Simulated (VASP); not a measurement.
VASP 6.6.1 run: AgF

INCAR

```
NELM = 96
EDIFF = 1E-7
LDAU = .TRUE.
LWAVE = .FALSE.
SIGMA = 0.02
LCHARG = .FALSE.
GGA = CA
PREC = Medium
ISIF = 2
LDAUTYPE = 2
NBANDS = 16
ISMEAR = -1
LASPH = .TRUE.
LMAXMIX = 4
LDAUJ = 0 0
ENCUT = 520
NSW = 0
LREAL = .FALSE.
IBRION = -1
LDAUL = 2 -1
LDAUU = 3.0 0
ALGO = All
```

KPOINTS

```
KPOINTS created by Atomic Simulation Environment
0
Gamma
8 8 8
0 0 0
```

POSCAR

```
Ag F
 1.0000000000000000
     0.0000000000000000    2.6741814788030553    2.6741814788030553
     2.6741814788030553    0.0000000000000000    2.6741814788030553
     2.6741814788030553    2.6741814788030553    0.0000000000000000
 Ag  F
   1   1
Cartesian
  0.0000000000000000 -0.0000000000000000  0.0000000000000000
  1.3370907394015277  1.3370907394015277  1.3370907394015277
```

The recommended LDA PAW datasets give the neutral cell 18 valence electrons.

Command

```
mpirun -np 1 vasp_std
```

Predict the outcome of this run.

It converged. Results: gap between bands v and c on the k mesh 0.56 eV; least direct gap on the k mesh 0.56 eV; pressure -4.6 GPa. Band v is the last that the valence electrons fill when counted band by band, and c is the next.

OSZICAR

```
N       E                     dE             d eps       ncg     rms           ort
DAV:   1     0.998751370664E+02    0.99875E+02   -0.10479E+04   464   0.112E+03
DAV:   2    -0.461876540130E+01   -0.10449E+03   -0.96007E+02   464   0.246E+02
DAV:   3    -0.739603628365E+01   -0.27773E+01   -0.27730E+01   464   0.424E+01
DAV:   4    -0.740745117138E+01   -0.11415E-01   -0.11415E-01   464   0.288E+00
DAV:   5    -0.740753989466E+01   -0.88723E-04   -0.88723E-04   464   0.257E-01
SDA:   6    -0.513857698728E+01    0.22690E+01   -0.88723E-04   464   0.696E+01   0.000E+00
CGA:   7    -0.648027357544E+01   -0.13417E+01   -0.13377E+01   464   0.394E+00  -0.223E+00
CGA:   8    -0.662884536249E+01   -0.14857E+00   -0.15082E+00   464   0.871E-01  -0.125E-01
CGA:   9    -0.665463008592E+01   -0.25785E-01   -0.25847E-01   464   0.559E-02  -0.570E-03
CGA:  10    -0.665641736520E+01   -0.17873E-02   -0.17870E-02   464   0.433E-03   0.197E-05
CGA:  11    -0.665656117372E+01   -0.14381E-03   -0.14381E-03   464   0.418E-04  -0.407E-07
CGA:  12    -0.665657643654E+01   -0.15263E-04   -0.15263E-04   464   0.616E-05   0.107E-08
CGA:  13    -0.665657855372E+01   -0.21172E-05   -0.21171E-05   464   0.140E-05   0.132E-09
CGA:  14    -0.665657899515E+01   -0.44143E-06   -0.44148E-06   464   0.237E-06  -0.569E-10
CGA:  15    -0.665657908751E+01   -0.92359E-07   -0.92251E-07   464   0.301E-07   0.494E-10
   1 F= -.66565791E+01 E0= -.66565791E+01  d E =-.450689E-08
```

On sound settings LDA gives a gap of 0.00 eV on its mesh and a pressure of -4.4 GPa for the intended cell.

Cost: the VASP run behind this (2 atoms in its input) took 4.1 s (wall time) on one MPI rank of Intel Xeon 6975P-C. The host was shared, so the time is rough.
